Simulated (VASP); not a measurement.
A run of VASP 6.6.1 is set up as follows.

File INCAR:

```
PREC = Accurate
ENCUT = 400
EDIFF = 1E-6
ISMEAR = 0
SIGMA = 0.05
LREAL = Auto
LASPH = T
NELM = 60
ALGO = Normal
ISIF = 2
LWAVE = F
LCHARG = F
GGA = PE
IVDW = 12
IBRION = 2
NSW = 120
EDIFFG = -0.03
ISYM = 0
```

KPOINTS

```
regular mesh
0
Gamma
  1 1 1
```

File POSCAR:

```
Ga24HN24F
1.0
    9.5670000000      0.0000000000      0.0000000000
    0.0000000000     10.3700000000      0.0000000000
    0.0000000000      0.0000000000     19.1823400169
Ga N F H
24 24 1 1
Selective dynamics
Direct
    0.1666666667      0.0000000000      0.1303282080  F F F
    0.0000000000      0.2500000000      0.1783194856  F F F
    0.0000000000      0.0000000000      0.2743020407  T T T
    0.1666666667      0.2500000000      0.3222933183  T T T
    0.1666666667      0.5000000000      0.1303282080  F F F
    0.0000000000      0.7500000000      0.1783194856  F F F
    0.0000000000      0.5000000000      0.2743020407  T T T
    0.1666666667      0.7500000000      0.3222933183  T T T
    0.5000000000      0.0000000000      0.1303282080  F F F
    0.3333333333      0.2500000000      0.1783194856  F F F
    0.3333333333      0.0000000000      0.2743020407  T T T
    0.5000000000      0.2500000000      0.3222933183  T T T
    0.5000000000      0.5000000000      0.1303282080  F F F
    0.3333333333      0.7500000000      0.1783194856  F F F
    0.3333333333      0.5000000000      0.2743020407  T T T
    0.5000000000      0.7500000000      0.3222933183  T T T
    0.8333333333      0.0000000000      0.1303282080  F F F
    0.6666666667      0.2500000000      0.1783194856  F F F
    0.6666666667      0.0000000000      0.2743020407  T T T
    0.8333333333      0.2500000000      0.3222933183  T T T
    0.8333333333      0.5000000000      0.1303282080  F F F
    0.6666666667      0.7500000000      0.1783194856  F F F
    0.6666666667      0.5000000000      0.2743020407  T T T
    0.8333333333      0.7500000000      0.3222933183  T T T
    0.1666666667      0.1885000000      0.1303282080  F F F
    0.0000000000      0.4385000000      0.1783194856  F F F
    0.0000000000      0.1885000000      0.2743020407  T T T
    0.1666666667      0.4385000000      0.3222933183  T T T
    0.1666666667      0.6885000000      0.1303282080  F F F
    0.0000000000      0.9385000000      0.1783194856  F F F
    0.0000000000      0.6885000000      0.2743020407  T T T
    0.1666666667      0.9385000000      0.3222933183  T T T
    0.5000000000      0.1885000000      0.1303282080  F F F
    0.3333333333      0.4385000000      0.1783194856  F F F
    0.3333333333      0.1885000000      0.2743020407  T T T
    0.5000000000      0.4385000000      0.3222933183  T T T
    0.5000000000      0.6885000000      0.1303282080  F F F
    0.3333333333      0.9385000000      0.1783194856  F F F
    0.3333333333      0.6885000000      0.2743020407  T T T
    0.5000000000      0.9385000000      0.3222933183  T T T
    0.8333333333      0.1885000000      0.1303282080  F F F
    0.6666666667      0.4385000000      0.1783194856  F F F
    0.6666666667      0.1885000000      0.2743020407  T T T
    0.8333333333      0.4385000000      0.3222933183  T T T
    0.8333333333      0.6885000000      0.1303282080  F F F
    0.6666666667      0.9385000000      0.1783194856  F F F
    0.6666666667      0.6885000000      0.2743020407  T T T
    0.8333333333      0.9385000000      0.3222933183  T T T
    0.5000000000      0.7500000000      0.4090762655  T T T
    0.5000000000      0.9385000000      0.3754672272  T T T
```

Potentials or basis: VASP PAW PBE potentials, release 64 (Ga_d, N, F, H).

The run is started by

```bash
$ cat potpaw_PBE.64/Ga_d/POTCAR potpaw_PBE.64/N/POTCAR potpaw_PBE.64/F/POTCAR potpaw_PBE.64/H/POTCAR > POTCAR
$ mpirun -np 8 vasp_gam > vasp.out
```

Problem. Predict the energy gained by relaxing.

Solution. 63.7 meV/atom.

Problem. Estimate the band gap on the k mesh.

Solution. 0.75 eV, direct.

Problem. What does it give for the dispersion energy per atom?

Solution. -0.155 eV.

Final structure:
```cif
data_structure
_symmetry_space_group_name_H-M 'P 1'
_symmetry_Int_Tables_number 1
_cell_length_a 9.5670
_cell_length_b 10.3700
_cell_length_c 19.1823
_cell_angle_alpha 90.000
_cell_angle_beta 90.000
_cell_angle_gamma 90.000
_cell_volume 1903.08
loop_
_atom_site_label
_atom_site_type_symbol
_atom_site_fract_x
_atom_site_fract_y
_atom_site_fract_z
_atom_site_occupancy
Ga1 Ga 0.16667 0.00000 0.13033 1
Ga2 Ga 0.00000 0.25000 0.17832 1
Ga3 Ga 0.00000 0.00277 0.28294 1
Ga4 Ga 0.16690 0.26802 0.31155 1
Ga5 Ga 0.16667 0.50000 0.13033 1
Ga6 Ga 0.00000 0.75000 0.17832 1
Ga7 Ga 0.00000 0.50372 0.28206 1
Ga8 Ga 0.16828 0.76593 0.31219 1
Ga9 Ga 0.50000 0.00000 0.13033 1
Ga10 Ga 0.33333 0.25000 0.17832 1
Ga11 Ga 0.32886 0.00249 0.27792 1
Ga12 Ga 0.50000 0.26949 0.31032 1
Ga13 Ga 0.50000 0.50000 0.13033 1
Ga14 Ga 0.33333 0.75000 0.17832 1
Ga15 Ga 0.33271 0.50642 0.28150 1
Ga16 Ga 0.50000 0.75160 0.32796 1
Ga17 Ga 0.83333 0.00000 0.13033 1
Ga18 Ga 0.66667 0.25000 0.17832 1
Ga19 Ga 0.67114 0.00249 0.27792 1
Ga20 Ga 0.83310 0.26802 0.31155 1
Ga21 Ga 0.83333 0.50000 0.13033 1
Ga22 Ga 0.66667 0.75000 0.17832 1
Ga23 Ga 0.66729 0.50642 0.28150 1
Ga24 Ga 0.83171 0.76593 0.31219 1
N1 N 0.16667 0.18850 0.13033 1
N2 N 0.00000 0.43850 0.17832 1
N3 N 0.00000 0.18859 0.28132 1
N4 N 0.16700 0.44237 0.32211 1
N5 N 0.16667 0.68850 0.13033 1
N6 N 0.00000 0.93850 0.17832 1
N7 N 0.00000 0.68950 0.28153 1
N8 N 0.16747 0.94164 0.32296 1
N9 N 0.50000 0.18850 0.13033 1
N10 N 0.33333 0.43850 0.17832 1
N11 N 0.33365 0.18768 0.28138 1
N12 N 0.50000 0.44318 0.32042 1
N13 N 0.50000 0.68850 0.13033 1
N14 N 0.33333 0.93850 0.17832 1
N15 N 0.33534 0.69208 0.27972 1
N16 N 0.50000 0.94000 0.32062 1
N17 N 0.83333 0.18850 0.13033 1
N18 N 0.66667 0.43850 0.17832 1
N19 N 0.66635 0.18768 0.28138 1
N20 N 0.83300 0.44237 0.32211 1
N21 N 0.83333 0.68850 0.13033 1
N22 N 0.66667 0.93850 0.17832 1
N23 N 0.66466 0.69208 0.27972 1
N24 N 0.83253 0.94164 0.32296 1
F1 F 0.50000 0.72377 0.42089 1
H1 H 0.50000 0.97087 0.37155 1
```

The PBE+D3(BJ) relaxation behind this (50 atoms in its input) took 40 min on 8 MPI ranks of Intel Xeon Platinum 8488C (Sapphire Rapids). The host was shared with other jobs, which can slow a run.
